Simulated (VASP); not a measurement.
These are PBE GGA with D3 dispersion (Becke-Johnson damping), VASP's PBE PAW potentials (set 64) (plane waves; VASP 6.6.1) values and carry that method's errors.

VASP ran on this input.

File POSCAR:
```
EuO
1.0
  0.0000000000   2.4652267545   2.4652267545
  2.4652267545   0.0000000000   2.4652267545
  2.4652267545   2.4652267545   0.0000000000
Eu O
1 1
Cartesian
  0.0000000000   0.0000000000   0.0000000000
  2.4652267545   2.4652267545   2.4652267545
```

KPOINTS:
```
Automatic mesh
0
Gamma
8 8 8
0 0 0
```

### INCAR
```
ALGO = Normal
EDIFF = 1E-6
EDIFFG = -0.01
ENCUT = 520
GGA = PE
IBRION = 2
ISIF = 3
ISMEAR = 0
IVDW = 12
LASPH = .True.
LCHARG = .False.
LMAXMIX = 6
LREAL = .False.
LWAVE = .False.
NELM = 100
NSW = 60
PREC = Accurate
SIGMA = 0.05
SYSTEM = EuO
```

POTCAR, in this order: Eu_2 O (PBE.64 set). Program: vasp_std.

The 4f electrons are frozen in the core of the lanthanide potential, so 4f levels, which can set the real gap, and their magnetism are missing.

Problem. Estimate the energy per atom (σ→0), dispersion energy, band gap (on the k-mesh).

Solution. 
* **energy per atom (σ→0)**: -6.910 eV/atom
* **dispersion energy**: -0.609 eV
* **band gap (on the k-mesh)**: 2.64 eV

### OSZICAR
```
...
DAV:   7    -0.131998194114E+02    0.82087E-01   -0.50310E-01   971   0.689E+00    0.105E+01
DAV:   8    -0.132116858995E+02   -0.11866E-01   -0.82355E-02   989   0.375E+00    0.539E-01
DAV:   9    -0.132113776072E+02    0.30829E-03   -0.35593E-03   856   0.553E-01    0.126E-01
DAV:  10    -0.132117614697E+02   -0.38386E-03   -0.64322E-04   913   0.292E-01    0.653E-02
DAV:  11    -0.132117668792E+02   -0.54095E-05   -0.31122E-05  1012   0.737E-02    0.167E-02
DAV:  12    -0.132117700883E+02   -0.32091E-05   -0.14028E-05   719   0.368E-02    0.193E-03
DAV:  13    -0.132117701756E+02   -0.87372E-07   -0.67205E-07   484   0.102E-02
   1 F= -.13820282E+02 E0= -.13820282E+02  d E =-.138203E+02
```

The compound is EuO in the rock salt structure. It was relaxed first, which changed the volume by -12 %. The start is the result of an earlier pass.
